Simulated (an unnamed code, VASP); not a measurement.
## Te2Mo: VASP beside the unnamed code

One calculation is typed for both programs; each brings its own data sets. How far apart do they land? The cell is taken from a series of runs on this material, whose earlier steps may have relaxed, scaled, displaced or heated it; both programs get it as it stands.

Method: plane waves, with VASP 6.6.1 beside it; PBEsol, in the unnamed code.

### 1. Set-up

The cell holds 3 atoms: 1 Mo and 2 Te. Cell: a = 3.666 Å, b = 3.535 Å, c = 31.000 Å, α = 90.0°, β = 90.0°, γ = 121.2°. Vacuum lies along c.

Coordinates:

```xyz
3
Lattice="3.6655 0.0000 0.0000 -1.8328 3.0233 0.0000 0.0000 0.0000 31.0000" Properties=species:S:1:pos:R:3
Mo    0.0000    1.9989   10.0000
Te    1.8328    1.0160   11.7700
Te    1.8328    1.0160    8.2300
```

### 2. VASP: zone-centre phonons, PBEsol, pair 1

Second derivatives magnify differences that forces hide, and they need a tight electronic threshold.

Lines of VASP's logs that name or quote its potential files are left out.

The input, INCAR:

```
SYSTEM = Te2Mo
PREC = Accurate
ENCUT = 500
EDIFF = 1E-08
NELM = 120
ISMEAR = 0
SIGMA = 0.01
LREAL = .FALSE.
ALGO = Normal
GGA = PS
NBANDS = 19
LASPH = .TRUE.
LORBIT = 11
LWAVE = .FALSE.
LCHARG = .FALSE.
ISIF = 2
IBRION = 8
GGA_COMPAT = .FALSE.
EFERMI = MIDGAP
NELMDL = -8
KPAR = 2
```

The input, POSCAR:

```
Te2Mo
1.0
    3.6655248918      0.0000000000      0.0000000000
   -1.8327624459      3.0232739756      0.0000000000
    0.0000000000      0.0000000000     31.0000000000
Mo Te
1 2
Direct
    0.3305912049      0.6611824099      0.3225806452
    0.6680377309      0.3360754618      0.3796762793
    0.6680377309      0.3360754618      0.2654850111
```

The input, KPOINTS:

```
Automatic mesh
0
Gamma
9 9 1
0 0 0
```

The projector-augmented-wave data sets are Mo_sv and Te (PBE family, release 64).

On the command line:

```
$ mpirun -np 2 vasp_std
```

Numbers of over 12 decimals in the logs are rounded to 6 here.

Output:

```text
[banner, memory and clock lines left out]
running    2 mpi-ranks, on    1 nodes
 distrk:  each k-point on    1 cores,    2 groups
 distr:  one band on    1 cores,    1 groups

 POSCAR found type information on POSCAR MoTe
 POSCAR found :  2 types and       3 ions
|                                                                             |
|               ----> ADVICE to this user running VASP <----                  |
|                                                                             |
|     You enforced a specific xc type in the INCAR file but a different       |
|     [... a line on the potential file left out ...]
|     I HOPE YOU KNOW WHAT YOU ARE DOING!                                     |
|                                                                             |

 LDA part: xc-table for (Slater+PW92), standard interpolation
 POSCAR, INCAR and KPOINTS ok, starting setup
 FFT: planning ... GRIDC
 FFT: planning ... GRID_SOFT
 FFT: planning ... GRID
 WAVECAR not read
 entering main loop
       N       E                     dE             d eps       ncg     rms          rms(c)
DAV:   1     0.127092394728E+03    0.12709E+03   -0.11744E+04  1350   0.951E+02
DAV:   2    -0.879081615883E+01   -0.13588E+03   -0.13362E+03  1327   0.187E+02
DAV:   3    -0.200860090669E+02   -0.11295E+02   -0.11212E+02  1378   0.470E+01
DAV:   4    -0.203228726208E+02   -0.23686E+00   -0.23611E+00  1357   0.700E+00
DAV:   5    -0.203257874561E+02   -0.29148E-02   -0.29140E-02  1291   0.872E-01
DAV:   6    -0.203258531546E+02   -0.65698E-04   -0.65698E-04  1409   0.108E-01
DAV:   7    -0.203258539535E+02   -0.79889E-06   -0.79865E-06  1298   0.125E-02
DAV:   8    -0.203258539773E+02   -0.23747E-07   -0.23383E-07  1415   0.159E-03    0.156E+01
DAV:   9    -0.198821994980E+02    0.44365E+00   -0.55546E+00   970   0.133E+01    0.640E+00
DAV:  10    -0.198372012011E+02    0.44998E-01   -0.53221E+00  1001   0.112E+01    0.477E+00
DAV:  11    -0.195537540259E+02    0.28345E+00   -0.13061E+00   998   0.601E+00    0.139E+00
DAV:  12    -0.195551650365E+02   -0.14110E-02   -0.11365E-01  1174   0.182E+00    0.851E-01
DAV:  13    -0.195490845599E+02    0.60805E-02   -0.29188E-02  1053   0.990E-01    0.225E-01
DAV:  14    -0.195490213466E+02    0.63213E-04   -0.95528E-04  1240   0.187E-01    0.103E-01
[...]
DAV:  24    -0.195497417409E+02   -0.26070E-05   -0.39881E-08  1014   0.668E-04    0.477E-04
DAV:  25    -0.195497434050E+02   -0.16642E-05   -0.21578E-08   901   0.534E-04    0.342E-04
DAV:  26    -0.195497443610E+02   -0.95597E-06   -0.76528E-09   830   0.227E-04    0.242E-04
DAV:  27    -0.195497445674E+02   -0.20635E-06    0.24429E-09   857   0.860E-05    0.165E-04
DAV:  28    -0.195497447299E+02   -0.16252E-06    0.15715E-09   789   0.175E-04    0.896E-05
DAV:  29    -0.195497447532E+02   -0.23306E-07    0.29848E-09   667   0.391E-05    0.595E-05
DAV:  30    -0.195497447694E+02   -0.16197E-07    0.29400E-09   633   0.330E-05    0.137E-05
DAV:  31    -0.195497447716E+02   -0.22410E-08    0.30310E-09   607   0.150E-05
   1 F= -.19549745E+02 E0= -.19549745E+02  d E =0.000000E+00
 Linear response reoptimize wavefunctions to high precision
DAV:   1    -0.195497447732E+02   -0.15852E-08    0.30388E-09   609   0.101E-05
DAV:   2    -0.195497447732E+02    0.18190E-11    0.30398E-09   619   0.380E-06
DAV:   3    -0.195497447732E+02   -0.34561E-10    0.30456E-09   598   0.193E-06
 Linear response DOF=           6
 Linear response progress:
  Degree of freedom:   1/  6
       N       E                     dE             d eps       ncg     rms          rms(c)
RMM:   1    -0.785483721335E+00   -0.78548E+00    0.41762E+00  1674   0.207E+01
RMM:   2    -0.584265284530E+00    0.20122E+00   -0.30184E-01  2373   0.361E+00    0.128E-01
RMM:   3    -0.584683193049E+00   -0.41791E-03   -0.60751E-03  2912   0.503E-01    0.669E-02
RMM:   4    -0.584027644841E+00    0.65555E-03   -0.39738E-04  3329   0.137E-01    0.255E-02
RMM:   5    -0.583889449163E+00    0.13820E-03   -0.63371E-05  3400   0.414E-02    0.474E-03
[...]
RMM:  11    -0.583953648920E+00   -0.51306E-06   -0.72212E-06  3509   0.387E-04    0.265E-05
RMM:  12    -0.583954149104E+00   -0.50018E-06   -0.35441E-06  3487   0.249E-04    0.140E-05
RMM:  13    -0.583954208090E+00   -0.58986E-07   -0.14621E-06  3682   0.141E-04    0.111E-05
RMM:  14    -0.583954444349E+00   -0.23626E-06   -0.86186E-07  3376   0.103E-04    0.400E-06
RMM:  15    -0.583954443070E+00    0.12784E-08   -0.37362E-07  3657   0.659E-05    0.267E-06
RMM:  16    -0.583954446003E+00   -0.29324E-08   -0.18872E-07  3248   0.493E-05    0.335E-06
RMM:  17    -0.583954457823E+00   -0.11820E-07   -0.11294E-07  2789   0.408E-05    0.319E-06
RMM:  18    -0.583954458275E+00   -0.45224E-09   -0.36875E-08  2165   0.356E-05    0.377E-06
 first order change of Fermi-energy   0.92340E-03
 force on displaced ion       1 direction 1 : -13.653  -0.003   0.000
 Linear response progress:
  Degree of freedom:   2/  6
       N       E                     dE             d eps       ncg     rms          rms(c)
RMM:   1    -0.778038414027E+00   -0.77804E+00    0.42816E+00  1033   0.208E+01
RMM:   2    -0.578205360356E+00    0.19983E+00   -0.30575E-01  1436   0.363E+00    0.134E-01
RMM:   3    -0.578702136087E+00   -0.49678E-03   -0.71388E-03  1805   0.544E-01    0.678E-02
[...]
RMM:   3    -0.715722654525E+00    0.32226E-03   -0.45947E-03  1655   0.459E-01    0.776E-02
RMM:   4    -0.714863101393E+00    0.85955E-03   -0.55385E-04  1892   0.121E-01    0.498E-02
RMM:   5    -0.714457579285E+00    0.40552E-03   -0.11429E-04  1963   0.371E-02    0.163E-02
RMM:   6    -0.714434637478E+00    0.22942E-04   -0.25064E-05  1830   0.122E-02    0.482E-03
RMM:   7    -0.714442122333E+00   -0.74849E-05    0.77037E-06  1869   0.458E-03    0.253E-03
RMM:   8    -0.714440218708E+00    0.19036E-05   -0.15051E-05  1910   0.191E-03    0.140E-03
RMM:   9    -0.714434142178E+00    0.60765E-05   -0.54746E-06  1769   0.144E-03    0.479E-04
RMM:  10    -0.714435223294E+00   -0.10811E-05   -0.41918E-06  1923   0.584E-04    0.148E-04
RMM:  11    -0.714435981233E+00   -0.75794E-06   -0.12634E-06  1801   0.469E-04    0.122E-04
RMM:  12    -0.714435767769E+00    0.21346E-06   -0.11305E-06  1934   0.221E-04    0.392E-05
RMM:  13    -0.714435714587E+00    0.53182E-07   -0.44272E-07  1797   0.228E-04    0.191E-05
RMM:  14    -0.714435669349E+00    0.45238E-07   -0.29565E-08  1964   0.112E-04    0.131E-05
RMM:  15    -0.714435707175E+00   -0.37826E-07   -0.22212E-07  1872   0.978E-05    0.908E-06
RMM:  16    -0.714435724019E+00   -0.16844E-07   -0.16141E-07  1860   0.769E-05    0.488E-06
RMM:  17    -0.714435740394E+00   -0.16375E-07   -0.19276E-07  1815   0.742E-05    0.173E-06
RMM:  18    -0.714435730252E+00    0.10143E-07   -0.14572E-07  1835   0.611E-05    0.116E-06
RMM:  19    -0.714435724519E+00    0.57324E-08   -0.60369E-08  1695   0.603E-05    0.776E-07
 first order change of Fermi-energy   0.49116E-04
 force on displaced ion       1 direction 3 :   0.000  -0.001 -21.775
 Linear response progress:
  Degree of freedom:   4/  6
       N       E                     dE             d eps       ncg     rms          rms(c)
RMM:   1    -0.419955294759E-01   -0.41996E-01   -0.28167E-03  3866   0.960E-01
RMM:   2    -0.385719607973E-01    0.34236E-02   -0.42870E-03  2649   0.313E-01    0.767E-02
RMM:   3    -0.386224963232E-01   -0.50536E-04   -0.27543E-04  2675   0.813E-02    0.446E-02
RMM:   4    -0.386251190477E-01   -0.26227E-05   -0.18415E-05  2747   0.247E-02    0.279E-02
RMM:   5    -0.386335305733E-01   -0.84115E-05   -0.69317E-06  2611   0.171E-02    0.302E-03
RMM:   6    -0.386263599967E-01    0.71706E-05   -0.40587E-07  2861   0.430E-03    0.855E-04
RMM:   7    -0.386235191325E-01    0.28409E-05   -0.29934E-08  2858   0.107E-03    0.654E-04
RMM:   8    -0.386230334086E-01    0.48572E-06   -0.33802E-08  2743   0.371E-04    0.310E-04
RMM:   9    -0.386228509569E-01    0.18245E-06   -0.24675E-08  2674   0.218E-04    0.785E-05
RMM:  10    -0.386228005727E-01    0.50384E-07   -0.50925E-09  3050   0.831E-05    0.274E-05
RMM:  11    -0.386227816042E-01    0.18968E-07   -0.17480E-08  2859   0.362E-05    0.990E-06
RMM:  12    -0.386227739401E-01    0.76641E-08   -0.28013E-08  3003   0.265E-05    0.244E-06
 first order change of Fermi-energy  -0.38665E-03
 force on displaced ion       2 direction 1 :  -6.595  -0.001  -0.000
 Linear response progress:
  Degree of freedom:   5/  6
       N       E                     dE             d eps       ncg     rms          rms(c)
RMM:   1    -0.408234252375E-01   -0.40823E-01   -0.69073E-03  2338   0.947E-01
RMM:   2    -0.373847912767E-01    0.34386E-02   -0.42641E-03  1617   0.309E-01    0.767E-02
RMM:   3    -0.374275131929E-01   -0.42722E-04   -0.27096E-04  1621   0.787E-02    0.439E-02
RMM:   4    -0.374272274509E-01    0.28574E-06   -0.18695E-05  1657   0.246E-02    0.271E-02
RMM:   5    -0.374309477242E-01   -0.37203E-05   -0.58936E-06  1492   0.195E-02    0.105E-02
RMM:   6    -0.374283867586E-01    0.25610E-05   -0.47882E-06  1488   0.113E-02    0.219E-03
RMM:   7    -0.374218474867E-01    0.65393E-05   -0.44846E-07  1733   0.330E-03    0.741E-04
RMM:   8    -0.374204635503E-01    0.13839E-05   -0.46736E-08  1759   0.650E-04    0.605E-04
RMM:   9    -0.374202740934E-01    0.18946E-06    0.24009E-08  1665   0.241E-04    0.133E-04
RMM:  10    -0.374200596449E-01    0.21445E-06    0.57764E-09  1801   0.100E-04    0.194E-05
RMM:  11    -0.374200589944E-01    0.65047E-09   -0.30924E-09  1716   0.400E-05    0.120E-05
 first order change of Fermi-energy   0.24685E-01
 force on displaced ion       2 direction 2 :  -0.000  -6.823  -0.506
 Linear response progress:
  Degree of freedom:   6/  6
       N       E                     dE             d eps       ncg     rms          rms(c)
RMM:   1    -0.888969302450E-01   -0.88897E-01    0.20623E-02  2327   0.108E+00
RMM:   2    -0.844125261650E-01    0.44844E-02   -0.58463E-03  1636   0.340E-01    0.181E-01
RMM:   3    -0.842992740924E-01    0.11325E-03   -0.10072E-03  1511   0.169E-01    0.171E-01
RMM:   4    -0.842374592697E-01    0.61815E-04   -0.14696E-04  1483   0.714E-02    0.116E-01
RMM:   5    -0.842782781604E-01   -0.40819E-04   -0.10155E-04  1474   0.583E-02    0.103E-01
RMM:   6    -0.842484670413E-01    0.29811E-04   -0.92890E-05  1479   0.590E-02    0.991E-03
RMM:   7    -0.842519539997E-01   -0.34870E-05   -0.86635E-06  1732   0.153E-02    0.909E-03
RMM:   8    -0.842501107720E-01    0.18432E-05   -0.82104E-07  1677   0.403E-03    0.155E-02
RMM:   9    -0.842569180168E-01   -0.68072E-05   -0.14266E-06  1553   0.618E-03    0.475E-03
RMM:  10    -0.842574538539E-01   -0.53584E-06   -0.55494E-08  1631   0.135E-03    0.351E-03
RMM:  11    -0.842586893024E-01   -0.12354E-05   -0.47854E-09  1648   0.447E-04    0.262E-03
RMM:  12    -0.842638891565E-01   -0.51999E-05   -0.18147E-07  1625   0.830E-04    0.988E-04
RMM:  13    -0.842643441903E-01   -0.45503E-06   -0.31419E-07  1680   0.275E-04    0.614E-04
RMM:  14    -0.842656938503E-01   -0.13497E-05   -0.22308E-07  1839   0.419E-04    0.376E-04
RMM:  15    -0.842659150167E-01   -0.22117E-06   -0.35455E-07  1720   0.106E-04    0.392E-04
RMM:  16    -0.842662191630E-01   -0.30415E-06   -0.16088E-07  1819   0.239E-04    0.559E-05
RMM:  17    -0.842662552390E-01   -0.36076E-07   -0.90317E-09  1861   0.994E-05    0.576E-05
RMM:  18    -0.842662483385E-01    0.69005E-08   -0.18691E-07  1786   0.886E-05    0.461E-05
RMM:  19    -0.842662550717E-01   -0.67332E-08   -0.13776E-07  1780   0.449E-05    0.464E-05
RMM:  20    -0.842662824297E-01   -0.27358E-07   -0.10173E-07  1842   0.523E-05    0.141E-05
RMM:  21    -0.842662827908E-01   -0.36104E-09   -0.85508E-08  1778   0.370E-05    0.537E-06
 first order change of Fermi-energy   0.13260E+01
 force on displaced ion       2 direction 3 :  -0.000  -0.505 -12.509
 Linear response finished
```

Parts of OUTCAR (step 2):

```text
ion  position               nearest neighbor table
   1  0.331  0.661  0.323-   2 2.70   3 2.70   2 2.73   3 2.73   2 2.73   3 2.73
   2  0.668  0.336  0.380-   1 2.70   1 2.73   1 2.73   3 3.54
   3  0.668  0.336  0.265-   1 2.70   1 2.73   1 2.73   2 3.54

  LATTYP: Found a base centered orthorhombic cell.
 ALAT       =     3.6655248918
 B/A-ratio  =     1.6495721976
 C/A-ratio  =     8.4571789621

 Subroutine GETGRP returns: Found  4 space group operations
 (whereof  2 operations were pure point group operations)

The static configuration has the point symmetry C_1h.
 The point group associated with its full space group is C_2v.

 Found     25 irreducible k-points:

   k-points           NKPTS =     25   k-points in BZ     NKDIM =     25   number of bands    NBANDS=     19

   dimension x,y,z NGX =    28 NGY =   28 NGZ =  240
   dimension x,y,z NGXF=    56 NGYF=   56 NGZF=  480

   ENCUT  =  500.0 eV  36.75 Ry    6.06 a.u.   6.68  6.45 56.52*2*pi/ulx,y,z

   NELECT =      26.0000    total number of electrons

 k-points in reciprocal lattice and weights: Automatic mesh
   0.00000000  0.00000000  0.00000000       0.012
   0.11111111  0.00000000  0.00000000       0.049
   0.22222222 -0.00000000  0.00000000       0.049
   0.33333333  0.00000000  0.00000000       0.049
   0.44444444 -0.00000000  0.00000000       0.049
   0.00000000  0.11111111  0.00000000       0.025
   0.11111111  0.11111111  0.00000000       0.049
   0.22222222  0.11111111  0.00000000       0.049
   0.33333333  0.11111111  0.00000000       0.049
[...]
0.00000000  0.44444444  0.00000000       0.025
   0.11111111  0.44444444  0.00000000       0.025

 average (electrostatic) potential at core
       1 -83.3745       2 -96.0227       3 -96.0227

  Total       -2.4852319     -0.7019495      0.1016287      0.0000000      0.0000000      0.0000000
  in kB      -11.5904989     -3.2737167      0.4739707      0.0000000      0.0000000      0.0000000
  external PRESSURE =      -4.7967483 kB  Pullay stress =       0.0000000 kB

  energy-cutoff  :      500.00
  volume of cell :      343.54
      direct lattice vectors                 reciprocal lattice vectors
     3.665524892  0.000000000  0.000000000     0.272812225  0.165383622  0.000000000
    -1.832762446  3.023273976  0.000000000     0.000000000  0.330767244  0.000000000
     0.000000000  0.000000000 31.000000000     0.000000000  0.000000000  0.032258065

 POSITION                                       TOTAL-FORCE (eV/Angst)
 -----------------------------------------------------------------------------------
     -0.00000      1.99894     10.00000         0.000000     -0.002177      0.000000
      1.83276      1.01605     11.76996        -0.000000      0.001088      0.031108
      1.83276      1.01605      8.23004        -0.000000      0.001088     -0.031108
 -----------------------------------------------------------------------------------
    total drift:                                0.000000     -0.000149     -0.000005

 Eigenvectors and eigenvalues of the dynamical matrix
 ----------------------------------------------------

   1 f  =    8.740948 THz    54.920999 2PiTHz  291.566654 cm-1    36.149642 meV
             X         Y         Z           dx          dy          dz
     -0.000000  1.998936 10.000000    -0.000000    0.000000    0.851998
      1.832762  1.016048 11.769965     0.000000   -0.022159   -0.369539
      1.832762  1.016048  8.230035     0.000000    0.022159   -0.369539

   2 f  =    7.104432 THz    44.638461 2PiTHz  236.978335 cm-1    29.381556 meV
             X         Y         Z           dx          dy          dz
     -0.000000  1.998936 10.000000     0.000000    0.850214   -0.000000
      1.832762  1.016048 11.769965    -0.000000   -0.368774   -0.050735
      1.832762  1.016048  8.230035    -0.000000   -0.368774    0.050735

   3 f  =    6.919571 THz    43.476949 2PiTHz  230.812055 cm-1    28.617035 meV
             X         Y         Z           dx          dy          dz
     -0.000000  1.998936 10.000000     0.852297   -0.000000    0.000000
      1.832762  1.016048 11.769965    -0.369858    0.000000    0.000000
      1.832762  1.016048  8.230035    -0.369858    0.000000   -0.000000

   4 f  =    5.188985 THz    32.603354 2PiTHz  173.085909 cm-1    21.459908 meV
             X         Y         Z           dx          dy          dz
     -0.000000  1.998936 10.000000    -0.000000    0.061275   -0.000000
      1.832762  1.016048 11.769965     0.000000   -0.026395    0.705284
      1.832762  1.016048  8.230035    -0.000000   -0.026395   -0.705284

   5 f  =    3.508435 THz    22.044147 2PiTHz  117.028795 cm-1    14.509715 meV
             X         Y         Z           dx          dy          dz
     -0.000000  1.998936 10.000000    -0.000000    0.000000    0.026703
      1.832762  1.016048 11.769965     0.000000    0.706760   -0.011596
      1.832762  1.016048  8.230035    -0.000000   -0.706760   -0.011596

   6 f  =    3.487751 THz    21.914187 2PiTHz  116.338857 cm-1    14.424173 meV
             X         Y         Z           dx          dy          dz
     -0.000000  1.998936 10.000000     0.000000    0.000000    0.000000
      1.832762  1.016048 11.769965    -0.707107    0.000000   -0.000000
      1.832762  1.016048  8.230035     0.707107   -0.000000   -0.000000

   7 f/i=    0.001585 THz     0.009962 2PiTHz    0.052886 cm-1     0.006557 meV
             X         Y         Z           dx          dy          dz
     -0.000000  1.998936 10.000000     0.000000    0.000000   -0.522864
      1.832762  1.016048 11.769965     0.000000   -0.000012   -0.602749
      1.832762  1.016048  8.230035     0.000000    0.000012   -0.602749

   8 f/i=    0.001729 THz     0.010866 2PiTHz    0.057688 cm-1     0.007152 meV
             X         Y         Z           dx          dy          dz
     -0.000000  1.998936 10.000000    -0.000000   -0.522859   -0.000000
      1.832762  1.016048 11.769965    -0.000000   -0.602751    0.000155
      1.832762  1.016048  8.230035    -0.000000   -0.602751   -0.000155

   9 f/i=    0.002838 THz     0.017829 2PiTHz    0.094649 cm-1     0.011735 meV
             X         Y         Z           dx          dy          dz
     -0.000000  1.998936 10.000000     0.523058   -0.000000    0.000000
      1.832762  1.016048 11.769965     0.602665   -0.000000    0.000000
      1.832762  1.016048  8.230035     0.602665   -0.000000    0.000000

 ELASTIC MODULI CONTR FROM IONIC RELAXATION (kBar)
 Direction    XX          YY          ZZ          XY          YZ          ZX
 --------------------------------------------------------------------------------
 XX         -76.8074    -36.1552   -157.2301     -0.0000     -0.0000     -0.0000
 YY         -36.1552    -68.7481   -141.9721      0.0000      0.0000      0.0000
 ZZ        -157.2301   -141.9721   -411.1446      0.0000      0.0000      0.0000
 XY          -0.0000      0.0000      0.0000     -9.2541     -0.0000      0.0000
 YZ          -0.0000      0.0000      0.0000     -0.0000   -204.8461     -0.0000
 ZX          -0.0000      0.0000      0.0000      0.0000     -0.0000   -154.1171
 --------------------------------------------------------------------------------
```

This run has no spin polarisation, so a moment on Mo, if there is one, isn't seen.

[end of part 1 of 3]

[Lines on the potential files, build, host, timing and source positions are cut from VASP's logs without a mark.]

[Logs are printed without paths, hosts, clocks, repeated set-up lines and the standing remarks that a program may print on its own settings, such as how far it seeks lower states.]

[Hosts, paths, dates, database ids (printed as entryN), source tags and the programs' standing remarks are cut or masked in the printed files.]

[VASP runs that did not converge can be left out without a line of their own.]
